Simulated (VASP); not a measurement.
Calculation: PBE GGA, VASP's PBE PAW potentials (set 64) (plane waves; VASP 6.6.1).

A VASP calculation is set up with these files.

POSCAR:
```
HfO2
1.0
  0.0000000000   2.5490410000   2.5490410000
  2.5490410000   0.0000000000   2.5490410000
  2.5490410000   2.5490410000   0.0000000000
Hf O
1 2
Cart
  0.0000000000   0.0000000000   0.0000000000
  3.8235615000   3.8235615000   3.8235615000
  1.2745205000   1.2745205000   1.2745205000
```

### KPOINTS
```
Automatic mesh
0
G
 9 9 9
0 0 0
```

### INCAR
```
LASPH=.TRUE.   # aspherical one-centre terms
ALGO=Normal
GGA=PE   # PBE
LREAL=.FALSE.
ISIF=2   # forces and stress, cell fixed
EDIFF=1E-6
ENCUT=400
LWAVE=.FALSE.
SYSTEM=HfO2
NELM=100
LCHARG=.FALSE.
LMAXMIX=6   # l cut-off of mixed one-centre charges
PREC=Accurate
SIGMA=0.05
ISMEAR=-1   # Fermi-Dirac
```

POTCAR, in this order: Hf_pv O (PBE.64 set). Program: vasp_std.

Output

**OSZICAR**
```
       N       E                     dE             d eps       ncg     rms          rms(c)
DAV:   1     0.808005238997E+02    0.80801E+02   -0.11440E+04  1058   0.119E+03
DAV:   2    -0.330310381842E+02   -0.11383E+03   -0.11122E+03  1344   0.287E+02
DAV:   3    -0.359870198582E+02   -0.29560E+01   -0.29531E+01  1337   0.463E+01
DAV:   4    -0.360026066994E+02   -0.15587E-01   -0.15585E-01  1344   0.366E+00
DAV:   5    -0.360027449627E+02   -0.13826E-03   -0.13826E-03  1323   0.303E-01    0.465E+01
DAV:   6    -0.304219869137E+02    0.55808E+01   -0.29334E+01  1190   0.374E+01    0.420E+01
DAV:   7    -0.303183700403E+02    0.10362E+00   -0.74711E-01  1330   0.787E+00    0.283E+01
DAV:   8    -0.302895128651E+02    0.28857E-01   -0.24190E-01  1351   0.500E+00    0.570E+00
DAV:   9    -0.302780879561E+02    0.11425E-01   -0.43150E-02  1274   0.184E+00    0.163E+00
DAV:  10    -0.302781809708E+02   -0.93015E-04   -0.47158E-03  1358   0.533E-01    0.327E-01
DAV:  11    -0.302781423459E+02    0.38625E-04   -0.32135E-04  1239   0.146E-01    0.216E-01
DAV:  12    -0.302781552234E+02   -0.12877E-04   -0.55055E-05  1394   0.559E-02    0.645E-02
DAV:  13    -0.302781560851E+02   -0.86166E-06   -0.23878E-06  1269   0.118E-02
   1 F= -.30278156E+02 E0= -.30278156E+02  d E =-.388115E-10
```

OUTCAR:
```
------------------------ aborting loop because EDIFF is reached ----------------------------------------
  FORCE on cell =-STRESS in cart. coord.  units (eV):
  Direction    XX          YY          ZZ          XY          YZ          ZX
  --------------------------------------------------------------------------------------
  Total       -2.0146845     -2.0146845     -2.0146845      0.0000000      0.0000000     -0.0000000
  in kB      -97.4444628    -97.4444628    -97.4444628      0.0000000      0.0000000     -0.0000000
  external PRESSURE =     -97.4444628 kB  Pullay stress =       0.0000000 kB
  volume of cell :       33.13
      direct lattice vectors                 reciprocal lattice vectors
     0.000000000  2.549041000  2.549041000    -0.196152200  0.196152200  0.196152200
     2.549041000  0.000000000  2.549041000     0.196152200 -0.196152200  0.196152200
     2.549041000  2.549041000  0.000000000     0.196152200  0.196152200 -0.196152200
 POSITION                                       TOTAL-FORCE (eV/Angst)
 -----------------------------------------------------------------------------------
      0.00000      0.00000      0.00000         0.000000     -0.000000      0.000000
      3.82356      3.82356      3.82356         0.000000      0.000000      0.000000
      1.27452      1.27452      1.27452        -0.000000     -0.000000     -0.000000
 -----------------------------------------------------------------------------------
    total drift:                               -0.000000      0.000000      0.000000
  FREE ENERGIE OF THE ION-ELECTRON SYSTEM (eV)
  ---------------------------------------------------
  free  energy   TOTEN  =       -30.2781560851 eV

  energy  without entropy=      -30.2781560850  energy(sigma->0) =      -30.27815609
```
(Selected blocks of OUTCAR.)

At this cut-off the stress carries a Pulay error, which pulls relaxed volumes low.

The structure is cubic fluorite HfO2 (Fm-3m), a high-temperature phase; at ambient conditions the monoclinic phase is stable. The forces vanish by symmetry, so they don't show that the structure is stable. The cell was not relaxed at this level.
